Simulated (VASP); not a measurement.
# Ga2SbAs (Ima2) in VASP: relaxation of cell and atoms with PBEsol

Aim: the relaxation of cell and atoms of Ga2SbAs with PBEsol.

Everything below comes from runs of VASP 6.6.1. Logs are shortened: lines on timing, memory, paths and dates and some standing lists are left out, and cuts for length are marked.

### 1 Starting point

The structure is orthorhombic, space group Ima2 (No. 46). The conventional cell has a = 8.324 Å, b = 8.324 Å, c = 11.772 Å, α = 90.00°, β = 90.00°, γ = 90.00°. Ga (site symmetry 1) is surrounded by 2 As at 2.55 Å and 2 Sb at 2.55 Å. Ga (site symmetry m) is surrounded by 3 As at 2.55 Å and 1 Sb at 2.55 Å. Ga (site symmetry m) has 3 Sb at 2.55 Å and 1 As at 2.55 Å as nearest neighbours. Sb (site symmetry 2) has 4 Ga at 2.55 Å as nearest neighbours. Around Sb (site symmetry m) lie 4 Ga at 2.55 Å. As (site symmetry m) is surrounded by 4 Ga at 2.55 Å. As (site symmetry 2) is surrounded by 4 Ga at 2.55 Å.

The cell was built by a generator and needn't be a form met in nature.

### 2 Relaxation of cell and atoms, PBEsol

INCAR

```
SYSTEM = Ga2SbAs
  PREC = Accurate
  ENCUT = 600
  EDIFF = 1E-6
  ISMEAR = 0
  SIGMA = 0.03
  LREAL = .False.
  LASPH = .True.
  NELM = 80
  ALGO = Normal
  ISIF = 3
  LWAVE = .False.
  LCHARG = .False.
  GGA = PS
  IBRION = 2
  NSW = 90
  EDIFFG = -0.01
  LUSENCCL = .False.
```

KPOINTS

```
Automatic mesh
0
Gamma
  6 6 6
  0 0 0
```

POSCAR

```
Ga2SbAs
1.0
   -5.8858500000      5.8858500000      0.0000000000
   -5.8858500000      0.0000000000      5.8858500000
    0.0000000000      5.8858500000      5.8858500000
Ga Sb As
8 4 4
Direct
    0.0000000000      0.0000000000      0.0000000000
    0.5000000000      0.0000000000      0.0000000000
    0.0000000000      0.5000000000      0.0000000000
    0.0000000000      0.0000000000      0.5000000000
    0.5000000000      0.5000000000      0.0000000000
    0.5000000000      0.0000000000      0.5000000000
    0.0000000000      0.5000000000      0.5000000000
    0.5000000000      0.5000000000      0.5000000000
    0.8750000000      0.8750000000      0.3750000000
    0.3750000000      0.8750000000      0.3750000000
    0.8750000000      0.3750000000      0.3750000000
    0.3750000000      0.8750000000      0.8750000000
    0.8750000000      0.8750000000      0.8750000000
    0.3750000000      0.3750000000      0.3750000000
    0.8750000000      0.3750000000      0.8750000000
    0.3750000000      0.3750000000      0.8750000000
```

Potentials or basis: VASP PAW PBE potentials, release 64 (Ga_d, Sb, As).

On the command line:

```bash
> cat potpaw_PBE.64/Ga_d/POTCAR potpaw_PBE.64/Sb/POTCAR potpaw_PBE.64/As/POTCAR > POTCAR
> mpirun -np 1 vasp_std > vasp.out
```

OUTCAR:

```text
SYSTEM = Ga2SbAs
   PREC = Accurate
   ENCUT = 600
   EDIFF = 1E-6
   ISMEAR = 0
   LREAL = .False.
   LASPH = .True.
   NELM = 80
   ISIF = 3
   GGA = PS
   IBRION = 2
   NSW = 90
   EDIFFG = -0.01

 ion  position               nearest neighbor table
   1  0.000  0.000  0.000-  13 2.55  12 2.55   9 2.55  15 2.55
   2  0.500  0.000  0.000-  12 2.55  10 2.55  13 2.55  16 2.55
   3  0.000  0.500  0.000-  15 2.55  13 2.55  11 2.55  16 2.55
   4  0.000  0.000  0.500-   9 2.55  10 2.55  11 2.55  13 2.55
   5  0.500  0.500  0.000-  16 2.55  14 2.55  15 2.55  12 2.55
   6  0.500  0.000  0.500-  10 2.55   9 2.55  12 2.55  14 2.55
[... 8 lines left out ...]
  15  0.875  0.375  0.875-   3 2.55   1 2.55   5 2.55   7 2.55
  16  0.375  0.375  0.875-   5 2.55   3 2.55   2 2.55   8 2.55

  LATTYP: Found a face centered cubic cell.
 ALAT       =    11.7717000000

  Lattice vectors:

 A1 = (  -5.8858500000,   5.8858500000,   0.0000000000)
 A2 = (  -5.8858500000,   0.0000000000,   5.8858500000)
 A3 = (   0.0000000000,   5.8858500000,   5.8858500000)

Analysis of symmetry for initial positions (statically):
=====================================================================
 Subroutine PRICEL returns:
 Original cell was already a primitive cell.

 Routine SETGRP: Setting up the symmetry group for a
 face centered cubic supercell.

 Subroutine GETGRP returns: Found  4 space group operations
 (whereof  1 operations were pure point group operations)
 out of a pool of 48 trial point group operations.

The static configuration has the point symmetry C_1 .
 The point group associated with its full space group is C_2v.

Analysis of symmetry for dynamics (positions and initial velocities):
=====================================================================
 Subroutine PRICEL returns:
 Original cell was already a primitive cell.

 Routine SETGRP: Setting up the symmetry group for a
 face centered cubic supercell.

 Subroutine GETGRP returns: Found  4 space group operations
 (whereof  1 operations were pure point group operations)
 out of a pool of 48 trial point group operations.

The dynamic configuration has the point symmetry C_1 .
 The point group associated with its full space group is C_2v.

 Subroutine INISYM returns: Found  4 space group operations
 (whereof  1 operations are pure point group operations),
 and found     1 'primitive' translations

----------------------------------------------------------------------------------------

                                     Primitive cell

  volume of cell :     407.8097

  direct lattice vectors                    reciprocal lattice vectors
    -5.885850000  5.885850000  0.000000000    -0.084949498  0.084949498 -0.084949498
    -5.885850000  0.000000000  5.885850000    -0.084949498 -0.084949498  0.084949498
     0.000000000  5.885850000  5.885850000     0.084949498  0.084949498  0.084949498

  length of vectors
     8.323848896  8.323848896  8.323848896     0.147136846  0.147136846  0.147136846

  position of ions in fractional coordinates (direct lattice)
     0.000000000  0.000000000  0.000000000
     0.500000000  0.000000000  0.000000000
     0.000000000  0.500000000  0.000000000
     0.000000000  0.000000000  0.500000000
     0.500000000  0.500000000  0.000000000
     0.500000000  0.000000000  0.500000000
[... 8 lines left out ...]
     0.875000000  0.375000000  0.875000000
     0.375000000  0.375000000  0.875000000

  ion indices of the primitive-cell ions
   primitive index   ion index
                 1           1
                 2           2
                 3           3
                 4           4
                 5           5
                 6           6
[... 8 lines left out ...]
                15          15
                16          16

----------------------------------------------------------------------------------------

 KPOINTS: Automatic mesh

Automatic generation of k-mesh.
 Grid dimensions read from file:
 generate k-points for:    6    6    6

 Generating k-lattice:

  Cartesian coordinates                     Fractional coordinates (reciprocal lattice)
    -0.014158250  0.014158250 -0.014158250     0.166666667  0.000000000  0.000000000
    -0.014158250 -0.014158250  0.014158250     0.000000000  0.166666667  0.000000000
     0.014158250  0.014158250  0.014158250     0.000000000  0.000000000  0.166666667

  Length of vectors
     0.024522808  0.024522808  0.024522808

  Shift w.r.t. Gamma in fractional coordinates (k-lattice)
     0.000000000  0.000000000  0.000000000

 Subroutine IBZKPT returns following result:
 ===========================================

 Found     46 irreducible k-points:

 Following reciprocal coordinates:
            Coordinates               Weight
  0.000000  0.000000  0.000000      1.000000
  0.166667  0.000000  0.000000      4.000000
  0.000000  0.166667  0.000000      4.000000
  0.333333  0.000000  0.000000      4.000000
  0.000000  0.333333  0.000000      4.000000
  0.500000  0.000000  0.000000      2.000000
[... 16 lines left out ...]
  0.000000 -0.166667  0.166667      2.000000
 -0.333333 -0.166667 -0.166667      2.000000
 [... further k-points ...]
   k-points           NKPTS =     46   k-points in BZ     NKDIM =     46   number of bands    NBANDS=     86
   number of dos      NEDOS =    301   number of ions     NIONS =     16
   total plane-waves  NPLWV = 343000
   dimension x,y,z NGX =    70 NGY =   70 NGZ =   70
   dimension x,y,z NGXF=   140 NGYF=  140 NGZF=  140
   ions per type =               8   4   4
   NGX,Y,Z   is equivalent  to a cutoff of  13.98, 13.98, 13.98 a.u.
   NGXF,Y,Z  is equivalent  to a cutoff of  27.96, 27.96, 27.96 a.u.
 SYSTEM =  Ga2SbAs
   PREC   = accura    normal or accurate (medium, high low for compatibility)
   ISTART =      0    job   : 0-new  1-cont  2-samecut
   ICHARG =      2    charge: 1-file 2-atom 10-const
   ISPIN  =      1    spin polarized calculation?
   LNONCOLLINEAR =      F non collinear calculations
   LSORBIT =      F    spin-orbit coupling
   LASPH  =      T    aspherical Exc in radial PAW
   ENCUT  =  600.0 eV  44.10 Ry    6.64 a.u.  16.62 16.62 16.62*2*pi/ulx,y,z
   NELM   =     80;   NELMIN=  2; NELMDL= -5     # of ELM steps
   EDIFF  = 0.1E-05   stopping-criterion for ELM
   LREAL  =      F    real-space projection
   EDIFFG = -.1E-01   stopping-criterion for IOM
   NSW    =     90    number of steps for IOM
   IBRION =      2    ionic relax: 0-MD 1-quasi-New 2-CG
   NFREE  =      1    steps in history (QN), initial steepest desc. (CG)
   ISIF   =      3    stress and relaxation
   ISYM   =      2    0-nonsym 1-usesym 2-fastsym
   POTIM  = 0.5000    time-step for ionic-motion
   TEBEG  =    0.0;   TEEND  =   0.0 temperature during run
   PSTRESS=    0.0 pullay stress
   NELECT =     144.0000    total number of electrons
   NUPDOWN=      -1.0000    fix difference up-down
   EMIN   =  10.00;   EMAX   =-10.00  energy-range for DOS
   EFERMI =   0.00;   METHOD = LEGACY
   ISMEAR =     0;   SIGMA  =   0.03  broadening in eV -4-tet -1-fermi 0-gaus
   EFERMI_NEDOS =   21; number of points for ismear=-14 and -15
   IALGO  =     38    algorithm
   IMIX   =      4    mixing-type and parameters
     AMIX     =   0.40;   BMIX     =  1.00
     AMIX_MAG =   1.60;   BMIX_MAG =  1.00
  volume/ion in A,a.u.               =      25.49       172.00
  Fermi-wavevector in a.u.,A,eV,Ry     =   1.157115  2.186630 18.217042  1.338915
  Thomas-Fermi vector in A             =   2.293729
   LORBIT       =      0    0 simple, 1 ext, 2 COOP (PROOUT), +10 PAW based schemes
   GGA     = PS    functional components
   LHFCALC =     F    Hartree Fock is set to
   AEXX    =    0.0000 exact exchange contribution
   IVDW    =     0    specifies the selected vdW correction
   LEPSILON=     F    determine dielectric tensor
   LRPA    =     F    only Hartree local field effects (RPA)
 conjugate gradient relaxation of ions
 non-spin polarized calculation
 Gauss-broadening in eV      SIGMA  =   0.03
  energy-cutoff  :      600.00
  volume of cell :      407.81
 maximum number of plane-waves:     13662
 NGX is ok and might be reduce to    70
   NGX = 33   NGY = 33   NGZ = 33

--------------------------------------- Ionic step        1  -------------------------------------------

 number of electron     144.0000036 magnetization

 Free energy of the ion-electron system (eV)
  ---------------------------------------------------
  ext. energy  EPLUGINS =         0.00000000
  ---------------------------------------------------
  free energy    TOTEN  =       -67.98615450 eV

  energy without entropy =      -67.98597667  energy(sigma->0) =      -67.98606559

------------------------ aborting loop because EDIFF is reached ----------------------------------------

  FORCE on cell =-STRESS in cart. coord.  units (eV):
  Direction    XX          YY          ZZ          XY          YZ          ZX
  --------------------------------------------------------------------------------------
  -------------------------------------------------------------------------------------
  Total        1.9612355      1.9612355      2.1398373     -0.0819784      0.0000000      0.0000000
  in kB        7.7051796      7.7051796      8.4068592     -0.3220717      0.0000000      0.0000000
  external PRESSURE =       7.9390728 kB  Pullay stress =       0.0000000 kB
[... 131 lines left out ...]
  FREE ENERGIE OF THE ION-ELECTRON SYSTEM (eV)
  ---------------------------------------------------
  free  energy   TOTEN  =       -68.4042509943 eV

  energy  without entropy=      -68.4040891172  energy(sigma->0) =      -68.40417006

[... ionic steps 4 to 10 ...]

--------------------------------------- Ionic step       11  -------------------------------------------

 number of electron     143.9999990 magnetization

------------------------ aborting loop because EDIFF is reached ----------------------------------------

  FORCE on cell =-STRESS in cart. coord.  units (eV):
  Direction    XX          YY          ZZ          XY          YZ          ZX
  --------------------------------------------------------------------------------------
  -------------------------------------------------------------------------------------
  Total       -0.0069919     -0.0069919     -0.0089289     -0.0130693      0.0000000      0.0000000
  in kB       -0.0273372     -0.0273372     -0.0349108     -0.0510991      0.0000000      0.0000000
  external PRESSURE =      -0.0298617 kB  Pullay stress =       0.0000000 kB
[... 85 lines left out ...]
  energy  without entropy=      -68.4552543584  energy(sigma->0) =      -68.45532848

--------------------------------------- Ionic step       13  -------------------------------------------

 number of electron     143.9999990 magnetization

 Free energy of the ion-electron system (eV)
  ---------------------------------------------------
  ext. energy  EPLUGINS =         0.00000000
  ---------------------------------------------------
  free energy    TOTEN  =       -68.45544219 eV

  energy without entropy =      -68.45529342  energy(sigma->0) =      -68.45536780

 E-fermi :   4.4419     XC(G=0):  -9.4985

 val. band max:        4.4297311846   @ k =   0.0000   0.0000   0.0000
 cond. band min:       4.4580759633   @ k =   0.0000   0.0000   0.0000
 fundamental gap:      0.0283447787
 Fermi energy:         4.4418733830

 k-point     1 :       0.0000    0.0000    0.0000
  band No.  band energies     occupation
      1     -10.7654      2.00000
      2     -10.7577      2.00000
      3     -10.7370      2.00000
      4     -10.7336      2.00000
      5     -10.7125      2.00000
      6     -10.7056      2.00000
[... 2077 lines left out ...]
     83       7.1146      0.00000
     84       7.6488      0.00000

 [... further k-points ...]

 [bands above 84 left out]

------------------------ aborting loop because EDIFF is reached ----------------------------------------

  FORCE on cell =-STRESS in cart. coord.  units (eV):
  Direction    XX          YY          ZZ          XY          YZ          ZX
  --------------------------------------------------------------------------------------
  -------------------------------------------------------------------------------------
  Total        0.0527959      0.0527959      0.0535566     -0.0172464     -0.0000000      0.0000000
  in kB        0.2064454      0.2064454      0.2094198     -0.0674376     -0.0000000      0.0000000
  external PRESSURE =       0.2074369 kB  Pullay stress =       0.0000000 kB
[... 31 lines left out ...]
  FREE ENERGIE OF THE ION-ELECTRON SYSTEM (eV)
  ---------------------------------------------------
  free  energy   TOTEN  =       -68.4554421865 eV

  energy  without entropy=      -68.4552934157  energy(sigma->0) =      -68.45536780

 reached required accuracy - stopping structural energy minimisation
```

Wall time 1.8 h (1 × NVIDIA H100 80GB with 1 thread of AMD EPYC 7R13 (Zen 3), shared host); peak memory 2.6 GiB.

Results:

```yaml
Free_energy: -68.4554 eV
Relaxed_volume: 25.61 Å³/atom
Relaxed_cell: a = 8.335 Å, b = 8.337 Å, c = 8.337 Å, α = 60.03°, β = 60.01°, γ = 60.01°
Space_group_after_relaxing_to_0.05_Å: Ima2 (No. 46)
Energy_gained_by_relaxing: 29.3 meV/atom
Ionic_steps: 13
Pressure_after_relaxing: 0.0 GPa
Largest_force_after_relaxing: 0.008 eV/Å
Band_gap_on_the_k_mesh: 0.03 eV, direct
```

Forces in eV/Å, atoms in the order of the input:
```
Ga   0.002  0.004 -0.001
Ga   0.004  0.002 -0.001
Ga   0.005  0.005  0.003
Ga   0.005  0.005 -0.002
Ga  -0.005 -0.005  0.003
Ga  -0.005 -0.005 -0.002
Ga  -0.002 -0.004 -0.001
Ga  -0.004 -0.002 -0.001
Sb   0.000  0.000  0.000
Sb   0.000  0.000  0.000
Sb   0.004  0.004  0.000
Sb  -0.004 -0.004  0.000
As   0.004  0.004  0.001
As  -0.004 -0.004  0.001
As   0.000  0.000 -0.001
As   0.000  0.000 -0.001
```

Step by step:
```
step  energy change (eV)  largest force (eV/Å)  pressure (GPa)  volume (Å³)
   1              0.0000                1.2395            0.79       407.81
   2             -0.3695                0.5141           -0.61       415.31
   3             -0.4181                0.2259           -1.20       419.19
   4             -0.4641                0.0888            0.33       407.62
   5             -0.4664                0.0955            0.08       409.62
   6             -0.4664                0.0962           -0.02       409.84
   7             -0.4685                0.0368            0.00       409.85
   8             -0.4690                0.0265           -0.01       409.86
   9             -0.4692                0.0109            0.02       409.76
  10             -0.4692                0.0110            0.00       409.76
  11             -0.4692                0.0118            0.00       409.78
  12             -0.4692                0.0124            0.00       409.78
  13             -0.4693                0.0075            0.02       409.74
```

Final structure:
```yaml
crystal:
  lattice:
    - [-5.89359, 5.89359, 0.00000]
    - [-5.89552, -0.00193, 5.89428]
    - [0.00193, 5.89552, 5.89428]
  atoms:
    - { symbol: Ga, position: [0.99138, 0.00974, 0.99019] }
    - { symbol: Ga, position: [0.50869, 0.00974, 0.99019] }
    - { symbol: Ga, position: [0.00471, 0.50313, 0.98746] }
    - { symbol: Ga, position: [0.99486, 0.99569, 0.51459] }
    - { symbol: Ga, position: [0.50471, 0.48746, 0.00313] }
    - { symbol: Ga, position: [0.49486, 0.01459, 0.49569] }
    - { symbol: Ga, position: [0.00869, 0.49019, 0.50974] }
    - { symbol: Ga, position: [0.49138, 0.49019, 0.50974] }
    - { symbol: Sb, position: [0.87531, 0.87469, 0.37469] }
    - { symbol: Sb, position: [0.37531, 0.87469, 0.37469] }
    - { symbol: Sb, position: [0.87496, 0.37513, 0.37494] }
    - { symbol: Sb, position: [0.37496, 0.87494, 0.87513] }
    - { symbol: As, position: [0.87482, 0.87506, 0.87530] }
    - { symbol: As, position: [0.37482, 0.37530, 0.37506] }
    - { symbol: As, position: [0.87527, 0.37473, 0.87473] }
    - { symbol: As, position: [0.37527, 0.37473, 0.87473] }
```

Caveat: the PAW data sets were made with another functional, which shifts forces and pressure a little; spin-orbit coupling is left out, which moves the levels of the heavy elements. A k mesh can miss the band edges.
